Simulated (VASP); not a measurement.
Entries from a set of simulations; values are calculated unless marked as measured.

## 2H-MoSSe monolayer: relaxation and electronic structure

The cell holds 3 atoms: 1 Se, 1 Mo and 1 S. Its edges and angles: a = 3.215 Å, b = 3.215 Å, c = 21.393 Å, α = 90.0°, β = 90.0°, γ = 120.0°. Vacuum lies along c.

```yaml
method: PBE with D3(BJ), no spin polarisation; plane waves and PAW (Se, Mo, S) (and 1 further level or step)
program: VASP 6.6.1
settings_of_one_run: PAW datasets (Se, Mo, S), PAW release PBE 64, 12×12×1 k-mesh, ENCUT 400 eV, ISMEAR -1, SIGMA 0.05 eV
notes: Values taken over the cell’s volume include its vacuum. Semilocal band edges put the ionisation potential too low and the gap too small.
ionisation_potential_of_the_slab: 5.99 eV
polarisability_per_area_of_the_slab_or_monolayer: 0.426 Å
```

The ionisation potential is 5.99 eV at the upper face and 5.23 eV at the lower. The atom that ends on top (S) moved inwards by 0.07 Å, counted from the mean of all atoms.

Measured cost of this study's runs, whether or not they are used above (VASP, PBE+D3(BJ), MoSeS, 3 atoms), all on 2 MPI ranks of AMD EPYC 9R14 (Zen 4), shared host:

| run | k-mesh | cutoff | runs | wall time |
| --- | --- | --- | --- | --- |
| cell relaxation | 12×12×1 | 400 eV | 1 | 32 s |
| SCF and DOS | 12×12×1 | 340 eV | 1 | 12 s |
| SCF | 12×12×1 | 340 eV | 2 | 8.6 to 9 s each |
| SCF (altered settings) | 1×1×1 | 340 eV | 1 | 3 s |

[Lines on the potential files, build, host, timing and source positions are cut from VASP's logs without a mark.]

[Logs are printed without paths, hosts, clocks, repeated set-up lines and the standing remarks that a program may print on its own settings, such as how far it seeks lower states.]

[Hosts, paths, dates, database ids (printed as entryN), source tags and the programs' standing remarks are cut or masked in the printed files.]

[In band tables of VASP the shares of atoms and orbitals are scaled to a sum of 1 inside the atoms' spheres.]

[Runs that stopped without an error message from VASP are left out.]
